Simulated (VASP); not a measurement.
All values below come from PBEsol GGA, VASP's PBE PAW potentials (set 64) (plane waves; VASP).

VASP input:

INCAR:
```
SYSTEM = SiGe
PREC = Accurate
ENCUT = 500
EDIFF = 1E-6
NELM = 100
ALGO = Normal
LREAL = .FALSE.
LASPH = .TRUE.
ISMEAR = 1
SIGMA = 0.1
GGA = PS
LMAXMIX = 4
LWAVE = .FALSE.
LCHARG = .FALSE.
IBRION = 2
ISIF = 3
NSW = 40
EDIFFG = -0.02
PSTRESS = 200
```

KPOINTS:
```
Automatic mesh
0
Gamma
10 10 6
0 0 0
```

File POSCAR:
```
SiGe
1
    3.5044498545     0.0000000000    -0.0000000000
   -1.7522249272     3.0349425471     0.0000000000
   -0.0000000000     0.0000000000     5.6145920448
Si Ge
2 2
Direct
  0.0000000000   0.0000000000   1.0000000000
  0.0000000000   0.0000000000   0.5000000000
  0.3333330000   0.6666670000   0.2500000000
  0.6666670000   0.3333330000   0.7500000000
```

POTCAR, in this order: Si Ge_d (PBE.64 set). Program: vasp_std.

**Question.** What does the run give for the energy per atom (σ→0, without the pressure–volume term) and band gap (on the k-mesh)?

**Answer.** 
```yaml
energy per atom (σ→0): -4923 meV/atom
band gap (on the k-mesh): none (metal, semimetal or under 0.01 eV)
```

**OSZICAR**
```
...
       N       E                     dE             d eps       ncg     rms          rms(c)
DAV:   1    -0.196952085108E+02   -0.19549E-01   -0.26427E-02  3100   0.319E+00    0.251E-01
DAV:   2    -0.196939029692E+02    0.13055E-02   -0.20825E-03  2974   0.927E-01    0.129E-01
DAV:   3    -0.196934681366E+02    0.43483E-03   -0.73852E-04  3332   0.496E-01    0.286E-02
DAV:   4    -0.196934401889E+02    0.27948E-04   -0.71456E-05  2916   0.146E-01    0.130E-02
DAV:   5    -0.196934373736E+02    0.28153E-05   -0.20941E-06  2184   0.191E-02    0.472E-03
DAV:   6    -0.196934369605E+02    0.41314E-06   -0.80602E-07  1394   0.181E-02
   3 F= -.12244547E+02 E0= -.12244540E+02  d E =-.409261E-05
```

The structure was generated: SiGe was put into the NiAs type type (P6_3/mmc), which need not be its known phase. This run relaxes it under an external pressure of 20 GPa, from a cell already close to relaxed at that pressure. F and E0 in the last line of OSZICAR include the pressure–volume term; the energies in the DAV lines don't. Symmetry was kept, so distortions that lower it aren't found.
